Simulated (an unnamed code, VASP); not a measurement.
# Al2PtSe5 (1T-PtSe2 under alpha-Al2Se3 ferroelectric layer, AB) in two plane-wave programs, part 2 of 2

One calculation is typed for both programs; each brings its own data sets. How far apart do they land? Of the first pair: The structure shown is the start of the unnamed-code relaxation below; VASP solves that cell, so the two are compared at the walk's first step.

VASP 6.6.1 and the unnamed code.

So far: Set-up; the unnamed code: relaxation, PBE with D3(BJ).

### Step 3. VASP: single point, PBE with D3(BJ), start cell, pair 1

Level of this step: PBE with D3(BJ); plane waves and PAW (Se, Pt, Al) (VASP).

The same cell, functional, mesh and smearing now go to VASP, with its own data sets.

Lines of VASP's logs that name or quote its potential files are left out.

Input file INCAR:

```
SYSTEM = Al2PtSe5
PREC = Accurate
ENCUT = 400
EDIFF = 1E-06
NELM = 120
ISMEAR = -1
SIGMA = 0.05
LREAL = .FALSE.
ALGO = Normal
GGA = PE
IVDW = 12
NBANDS = 31
LASPH = .TRUE.
LORBIT = 11
LWAVE = .FALSE.
LCHARG = .FALSE.
ISIF = 2
LDIPOL = .TRUE.
IDIPOL = 3
DIPOL = 0.5 0.5 0.498
LVHAR = .TRUE.
GGA_COMPAT = .FALSE.
EFERMI = MIDGAP
NELMDL = -8
KPAR = 2
```

Input file POSCAR:

```
Al2PtSe5
1.0
    3.7700000000      0.0000000000      0.0000000000
   -1.8850000000      3.2649160000      0.0000000000
    0.0000000000      0.0000000000     54.9798360000
Se Pt Al
5 1 2
Direct
    0.6666666156      0.3333332312      0.3910524579
    0.3333333844      0.6666667688      0.4322988159
    0.3333333844      0.6666667688      0.4886831238
    0.6666666156      0.3333332312      0.5556165173
    0.3333333844      0.6666667688      0.6089475421
    0.0000000000      0.0000000000      0.4116756369
    0.6666666156      0.3333332312      0.5117822650
    0.0000000000      0.0000000000      0.5862119341
```

Input file KPOINTS:

```
Automatic mesh
0
Gamma
12 12 1
0 0 0
```

Potentials, in the order of the species: Se, Pt and Al (PBE family, release 64).

On the command line:

```console
$ mpirun -np 2 vasp_std
```

Numbers of over 12 decimals in the logs are rounded to 6 here.

What it wrote:

```text
[banner, memory and clock lines left out]
running    2 mpi-ranks, on    1 nodes
 distrk:  each k-point on    1 cores,    2 groups
 distr:  one band on    1 cores,    1 groups

 POSCAR found type information on POSCAR SePtAl
 POSCAR found :  3 types and       8 ions
 LDA part: xc-table for (Slater+PW92), standard interpolation
|                                                                             |
|           W    W    AA    RRRRR   N    N  II  N    N   GGGG   !!!           |
|           W    W   A  A   R    R  NN   N  II  NN   N  G    G  !!!           |
|           W    W  A    A  R    R  N N  N  II  N N  N  G       !!!           |
|           W WW W  AAAAAA  RRRRR   N  N N  II  N  N N  G  GGG   !            |
|           WW  WW  A    A  R   R   N   NN  II  N   NN  G    G                |
|           W    W  A    A  R    R  N    N  II  N    N   GGGG   !!!           |
|                                                                             |
|     One of the lattice vectors is very long (>50 A), but AMIN is rather     |
|     large. This can spoil convergence since charge sloshing might occur     |
|     along the long lattice vector. If problems with convergence are         |
|     observed, try to decrease AMIN to a smaller value (e.g. 0.01).          |
|     Note: This warning only applies if the self-consistency cycle is        |
|     used.                                                                   |
|                                                                             |

 POSCAR, INCAR and KPOINTS ok, starting setup
 FFT: planning ... GRIDC
 FFT: planning ... GRID_SOFT
 FFT: planning ... GRID
 WAVECAR not read
 entering main loop
       N       E                     dE             d eps       ncg     rms          rms(c)
DAV:   1     0.337352936092E+03    0.33735E+03   -0.12634E+04  1210   0.859E+02
DAV:   2     0.158858538827E+02   -0.32147E+03   -0.30746E+03  1795   0.180E+02
DAV:   3    -0.354483903973E+02   -0.51334E+02   -0.50267E+02  1464   0.795E+01
DAV:   4    -0.371592102426E+02   -0.17108E+01   -0.16992E+01  1550   0.172E+01
DAV:   5    -0.371980223334E+02   -0.38812E-01   -0.38794E-01  1546   0.251E+00
DAV:   6    -0.371992483137E+02   -0.12260E-02   -0.12259E-02  1654   0.456E-01
DAV:   7    -0.371992912561E+02   -0.42942E-04   -0.42940E-04  1648   0.775E-02
DAV:   8    -0.371992926210E+02   -0.13649E-05   -0.13646E-05  1518   0.130E-02    0.156E+01
DAV:   9    -0.359189962390E+02    0.12803E+01   -0.54870E+00  1416   0.195E+01    0.936E+00
DAV:  10    -0.358102835102E+02    0.10871E+00   -0.28135E+00  1381   0.109E+01    0.379E+00
DAV:  11    -0.357172484747E+02    0.93035E-01   -0.28080E-01  1431   0.442E+00    0.875E-01
DAV:  12    -0.357128599785E+02    0.43885E-02   -0.86762E-02  1396   0.158E+00    0.322E-01
DAV:  13    -0.357116281366E+02    0.12318E-02   -0.76581E-03  1444   0.546E-01    0.163E-01
DAV:  14    -0.357117377968E+02   -0.10966E-03   -0.14726E-03  1450   0.174E-01    0.962E-02
[...]
DAV:  21    -0.357122182196E+02   -0.39501E-04   -0.23708E-06  1149   0.499E-03    0.183E-03
DAV:  22    -0.357122449054E+02   -0.26686E-04   -0.84449E-07  1050   0.269E-03    0.826E-04
DAV:  23    -0.357122637463E+02   -0.18841E-04   -0.42454E-07   978   0.194E-03    0.574E-04
DAV:  24    -0.357122713644E+02   -0.76182E-05   -0.65335E-08   877   0.983E-04    0.455E-04
DAV:  25    -0.357122779894E+02   -0.66250E-05   -0.65263E-08   828   0.735E-04    0.271E-04
DAV:  26    -0.357122809057E+02   -0.29163E-05   -0.51060E-08   863   0.485E-04    0.164E-04
DAV:  27    -0.357122819095E+02   -0.10038E-05   -0.11181E-08   771   0.294E-04    0.113E-04
DAV:  28    -0.357122828220E+02   -0.91248E-06   -0.13144E-08   799   0.232E-04
   1 F= -.38174597E+02 E0= -.38174422E+02  d E =-.350917E-03
```

From OUTCAR (step 3):

```text
ion  position               nearest neighbor table
   1  0.667  0.333  0.391-   6 2.45   6 2.45   6 2.45
   2  0.333  0.667  0.432-   6 2.45   6 2.45   6 2.45
   3  0.333  0.667  0.489-   7 2.52   7 2.52   7 2.52
   4  0.667  0.333  0.556-   7 2.41   8 2.75   8 2.75   8 2.75
   5  0.333  0.667  0.609-   8 2.51   8 2.51   8 2.51
   6  0.000  0.000  0.412-   1 2.45   1 2.45   2 2.45   2 2.45   1 2.45   2 2.45
   7  0.667  0.333  0.512-   4 2.41   3 2.52   3 2.52   3 2.52
   8  0.000  0.000  0.586-   5 2.51   5 2.51   5 2.51   4 2.75   4 2.75   4 2.75

  LATTYP: Found a hexagonal cell.
 ALAT       =     3.7700000000
 C/A-ratio  =    14.5835108753

 Subroutine GETGRP returns: Found  6 space group operations
 (whereof  6 operations were pure point group operations)

The static configuration has the point symmetry C_3v.

 Found     19 irreducible k-points:

   k-points           NKPTS =     19   k-points in BZ     NKDIM =     19   number of bands    NBANDS=     31

   dimension x,y,z NGX =    28 NGY =   28 NGZ =  360
   dimension x,y,z NGXF=    56 NGYF=   56 NGZF=  720

   ENCUT  =  400.0 eV  29.40 Ry    5.42 a.u.   6.15  6.15 89.66*2*pi/ulx,y,z

   NELECT =      46.0000    total number of electrons

 k-points in reciprocal lattice and weights: Automatic mesh
   0.00000000  0.00000000  0.00000000       0.007
   0.08333333  0.00000000  0.00000000       0.042
   0.16666667 -0.00000000  0.00000000       0.042
   0.25000000  0.00000000  0.00000000       0.042
   0.33333333 -0.00000000  0.00000000       0.042
   0.41666667  0.00000000  0.00000000       0.042
   0.50000000  0.00000000  0.00000000       0.021
   0.08333333  0.08333333  0.00000000       0.042
   0.16666667  0.08333333  0.00000000       0.083
[...]
0.33333333  0.25000000  0.00000000       0.083
   0.33333333  0.33333333  0.00000000       0.014

 dipolmoment           0.000000      0.000000      0.088190 electrons x Angstroem

 average (electrostatic) potential at core
       1 -61.8886       2 -61.9687       3 -61.4671       4 -60.2970       5 -59.9331
       6 -78.0514       7 -84.1654       8 -83.2795

 E-fermi :  -2.5492

 k-point     1 :       0.0000    0.0000    0.0000
  band No.  band energies     occupation
    ...
     19      -3.6910      2.00000
     20      -3.1942      2.00000
     21      -3.1942      2.00000
     22      -2.8842      1.99754
     23      -2.8842      1.99754
     24      -1.0641      0.00000
     25      -0.5119      0.00000
     26      -0.5119      0.00000
     27      -0.0122      0.00000
     28       1.0872      0.00000
    ...

 k-point     2 :       0.0833    0.0000    0.0000
  band No.  band energies     occupation
    ...
     19      -3.7437      2.00000
     20      -3.5401      2.00000
     21      -3.3989      2.00000
     22      -3.1725      1.99999
     23      -2.8318      1.99300
     24      -1.0461      0.00000
     25      -0.6854      0.00000
     26      -0.6455      0.00000
     27       0.3694      0.00000
     28       1.2201      0.00000
    ...

 k-point     3 :       0.1667   -0.0000    0.0000
  band No.  band energies     occupation
    ...
     19      -3.9325      2.00000
     20      -3.7648      2.00000
     21      -3.7368      2.00000
     22      -3.3313      2.00000
     23      -2.8601      1.99602
     24      -1.9225      0.00001
     25      -0.8614      0.00000
     26      -0.2669      0.00000
     27       0.4371      0.00000
     28       1.0002      0.00000
    ...

 Edisp (eV)   -2.46231

  Total       1.42689     1.42689     0.77098     0.00000    -0.00000    -0.00000
  in kB       3.37819     3.37819     1.82531     0.00000    -0.00000    -0.00000
  external pressure =        2.86 kB  Pullay stress =        0.00 kB

  energy-cutoff  :      400.00
  volume of cell :      676.73
      direct lattice vectors                 reciprocal lattice vectors
     3.770000000  0.000000000  0.000000000     0.265251989  0.153143297  0.000000000
    -1.885000000  3.264916000  0.000000000     0.000000000  0.306286594  0.000000000
     0.000000000  0.000000000 54.979836000     0.000000000  0.000000000  0.018188486

 POSITION                                       TOTAL-FORCE (eV/Angst)
 -----------------------------------------------------------------------------------
      1.88500      1.08830     21.50000        -0.000000      0.000000     -1.939363
      0.00000      2.17661     23.76772         0.000000      0.000000      1.371882
      0.00000      2.17661     26.86772         0.000000     -0.000000      1.405114
      1.88500      1.08830     30.54771        -0.000000     -0.000000     -0.185816
      0.00000      2.17661     33.47984         0.000000     -0.000000     -0.411512
      0.00000      0.00000     22.63386         0.000000     -0.000000      0.028162
      1.88500      1.08830     28.13770        -0.000000     -0.000000      0.090525
      0.00000      0.00000     32.22984         0.000000     -0.000000     -0.358990
 -----------------------------------------------------------------------------------
    total drift:                               -0.000000     -0.000134      0.000066

  FREE ENERGIE OF THE ION-ELECTRON SYSTEM (eV)
  ---------------------------------------------------
  free  energy   TOTEN  =       -38.1745972688 eV

  energy  without entropy=      -38.1742463522  energy(sigma->0) =      -38.17442181

 vacuum level on the upper side and lower side of the slab         3.333         2.037

 total charge
# of ion       s       p       d       tot
------------------------------------------
    1        1.477   2.288   0.075   3.840
    2        1.488   2.284   0.078   3.850
    3        1.472   2.368   0.029   3.869
    4        1.453   2.393   0.024   3.871
    5        1.462   2.386   0.026   3.875
    6        0.713   0.797   8.078   9.588
    7        0.392   0.318   0.000   0.710
    8        0.361   0.303   0.000   0.664
--------------------------------------------------
tot          8.819  13.137   8.310  30.266

[... 3 further parts left out ...]
```

### Step 4. Differences

Known differences besides the potentials themselves: the unnamed code cuts the interaction across the vacuum, VASP repeats the sheet with a dipole correction (LDIPOL); the data sets hold 104 valence electrons in the unnamed code (on its default PAW (the set named soft_2) files) and 46 in VASP; the cutoff is 420 eV in the unnamed code and 400 eV in VASP. Total energies have different zeros and are not compared.

Forces (eV/Å; atoms numbered as in POSCAR):

```
atom       unnamed x, y, z          VASP x, y, z
 Se1  0.000, 0.000, -1.933  0.000, 0.000, -1.939
 Se2   0.000, 0.000, 1.364   0.000, 0.000, 1.372
 Se3   0.000, 0.000, 1.413   0.000, 0.000, 1.405
 Se4  0.000, 0.000, -0.190  0.000, 0.000, -0.186
 Se5  0.000, 0.000, -0.421  0.000, 0.000, -0.412
 Pt6   0.000, 0.000, 0.028   0.000, 0.000, 0.028
 Al7   0.000, 0.000, 0.093   0.000, 0.000, 0.091
 Al8  0.000, 0.000, -0.355  0.000, 0.000, -0.359
```

The forces differ by 3.5 meV/Å r.m.s., which is 0.6 % of the r.m.s. force of 0.576 eV/Å (both taken over all components). Where the cell holds vacuum, a pressure given here is an average over it and none of the material.

### Step 5. The unnamed code: relaxation, PBE with D3(BJ)

This run makes the geometry at which the two programs are then compared.

The structure compared here is the end of the unnamed-code relaxation.

This is the run of step 2 again, met here at its other cell.

### Step 6. VASP: single point, PBE with D3(BJ), relaxed cell, pair 2

The same cell, functional, mesh and smearing now go to VASP, with its own data sets.

INCAR: that of step 3 with these lines changed.

```diff
@@ -19,3 +19,3 @@
 IDIPOL = 3
-DIPOL = 0.5 0.5 0.498
+DIPOL = 0.5 0.5 0.499
 LVHAR = .TRUE.
```

Input file POSCAR:

```
Al2PtSe5
1.0
    3.7257915088      0.0000000000      0.0000000000
   -1.8628957544      3.2266300958      0.0000000000
    0.0000000000      0.0000000000     54.9798362535
Se Pt Al
5 1 2
Direct
    0.6666666667      0.3333333333      0.3814909045
    0.3333333333      0.6666666667      0.4292290878
    0.3333333333      0.6666666667      0.4961529391
    0.6666666667      0.3333333333      0.5590882044
    0.3333333333      0.6666666667      0.6101829848
    0.0000000000      0.0000000000      0.4053860949
    0.6666666667      0.3333333333      0.5170556771
    0.0000000000      0.0000000000      0.5876823699
```

KPOINTS is that of step 3.

On the command line:

```console
$ mpirun -np 2 vasp_std
```

What it wrote:

```text
[banner, memory and clock lines left out]
running    2 mpi-ranks, on    1 nodes
[...]
LDA part: xc-table for (Slater+PW92), standard interpolation
 [... a notice as in an earlier step ...]

 POSCAR, INCAR and KPOINTS ok, starting setup
[...]
entering main loop
       N       E                     dE             d eps       ncg     rms          rms(c)
DAV:   1     0.334774003076E+03    0.33477E+03   -0.12687E+04  1210   0.861E+02
DAV:   2     0.132117141157E+02   -0.32156E+03   -0.30642E+03  1817   0.181E+02
DAV:   3    -0.363092433818E+02   -0.49521E+02   -0.48418E+02  1503   0.785E+01
DAV:   4    -0.377580368485E+02   -0.14488E+01   -0.14408E+01  1537   0.160E+01
[...]
DAV:  26    -0.363314698080E+02   -0.32185E-05   -0.38929E-08   904   0.508E-04    0.247E-04
DAV:  27    -0.363314729683E+02   -0.31603E-05   -0.38357E-08   884   0.472E-04    0.194E-04
DAV:  28    -0.363314735508E+02   -0.58247E-06   -0.12445E-08   897   0.313E-04
   1 F= -.38771321E+02 E0= -.38771000E+02  d E =-.641438E-03
```

OUTCAR, selected parts (step 6):

```text
 Edisp (eV)   -2.43985

  Total      -0.01373    -0.01373     0.03358     0.00000    -0.00000     0.00000
  in kB      -0.03328    -0.03328     0.08140     0.00000    -0.00000     0.00000
  external pressure =        0.00 kB  Pullay stress =        0.00 kB

 POSITION                                       TOTAL-FORCE (eV/Angst)
 -----------------------------------------------------------------------------------
      1.86290      1.07554     20.97431         0.000000     -0.000000     -0.000462
     -0.00000      2.15109     23.59894        -0.000000      0.000000     -0.000408
     -0.00000      2.15109     27.27841         0.000000      0.000000     -0.007966
      1.86290      1.07554     30.73858         0.000000      0.000000      0.007578
     -0.00000      2.15109     33.54776        -0.000000      0.000000      0.013022
      0.00000      0.00000     22.28806        -0.000000      0.000000     -0.001446
      1.86290      1.07554     28.42764        -0.000000      0.000000     -0.005808
      0.00000      0.00000     32.31068        -0.000000      0.000000     -0.004509
 -----------------------------------------------------------------------------------
    total drift:                               -0.000000     -0.000000     -0.000222

  FREE ENERGIE OF THE ION-ELECTRON SYSTEM (eV)
  ---------------------------------------------------
  free  energy   TOTEN  =       -38.7713211528 eV

  energy  without entropy=      -38.7706797144  energy(sigma->0) =      -38.77100043

[... 1 part as in an earlier step ...]

[... 2 further parts left out ...]
[key lines of the parts left out:]
E-fermi :  -2.5836
```

### Step 7. Side by side

What differs besides the data sets and the points named for the pairs above, as far as they apply: the data sets hold 104 valence electrons in the unnamed code (on its default PAW (the set named soft_2) files) and 46 in VASP. Total energies have different zeros and are not compared.

Compared:

```
              quantity  unnamed  VASP  difference
gap on the k mesh (eV)   0.487  0.481      +0.005
```

The largest component of a force difference here is 12 meV/Å. A gap on the mesh is an upper bound, since the band edges may lie between its points; neither run holds spin-orbit coupling, which can move the band edges of a compound of Pt. Where the cell holds vacuum, a pressure given here is an average over it and none of the material.

### Step 8. Summary of results

```
r.m.s. force difference (single point, PBE with D3(BJ), start cell, pair 1)           : 0.60 % of the r.m.s. force
difference in gap on the k mesh (single point, PBE with D3(BJ), relaxed cell, pair 2) : 0.0053 eV
```

The r.m.s. force difference is 0.60 % of the r.m.s. force (single point, PBE with D3(BJ), start cell, pair 1), within the 3 % picked in this series as the mark of a large difference. The data sets hold unlike numbers of valence electrons (104 in the unnamed code and 46 in VASP), so part of the differences may come from the potentials. Such differences can come from data sets, numerical settings and the points named under the comparisons, not from the functional's error against experiment.

[Lines on the potential files, build, host, timing and source positions are cut from VASP's logs without a mark.]

[Logs are printed without paths, hosts, clocks, repeated set-up lines and the standing remarks that a program may print on its own settings, such as how far it seeks lower states.]

[Hosts, paths, dates, database ids (printed as entryN), source tags and the programs' standing remarks are cut or masked in the printed files.]

[VASP runs that did not converge can be left out without a line of their own.]
